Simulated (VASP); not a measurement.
The system is ZnP.

```
Zn P
1.0
     3.41939    0.00000    0.00000
     0.00000    3.41939    0.00000
     0.00000    0.00000    3.41939
Zn P
1 1
Direct
  0.00000 0.00000 0.00000
  0.50000 0.50000 0.50000
```

The cell was built by a generator and needn't be a form met in nature.

- Program: VASP 6.6.1
- Task: relaxation of cell and atoms
- Functional: PBE
- Potentials or basis: VASP PAW PBE potentials, release 64 (Zn, P)
- Cutoff: 600 eV
- k mesh: 8 × 8 × 8
- Occupations: gaussian, width 0.05 eV
- Spin: no spin polarisation

At the start: pressure -11.8 GPa; volume 19.99 Å³/atom.

**Question.** How do energy, volume and symmetry change on relaxing?

**Answer.** Over 3 steps the energy falls by 200.8 meV/atom and the volume is 15.69 Å³/atom (-21.5 %); space group Pm-3m (No. 221, to 0.05 Å).

Step by step:
| step | energy change (eV) | largest force (eV/Å) | pressure (GPa) | volume (Å³) |
| --- | --- | --- | --- | --- |
| 1 | 0.0000 | 0.0000 | -11.83 | 39.98 |
| 2 | -0.3979 | 0.0000 | -1.77 | 32.03 |
| 3 | -0.4016 | 0.0000 | 0.09 | 31.37 |

Final structure:
```
CELL_PARAMETERS angstrom
3.15398 0.00000 0.00000
0.00000 3.15398 0.00000
0.00000 0.00000 3.15398
ATOMIC_POSITIONS crystal
Zn 0.00000 0.00000 0.00000
P 0.50000 0.50000 0.50000
```

Caveat: the volume moved by over 15 % at a fixed basis, so the end points are rough.

The PBE cell relaxation behind this (2 atoms in its input) took 22 s of wall time on one MPI rank of Intel Xeon 6975P-C (Granite Rapids). Launch command: `mpirun -np 1 vasp_std > vasp.out`. The host was shared, so the time is rough.
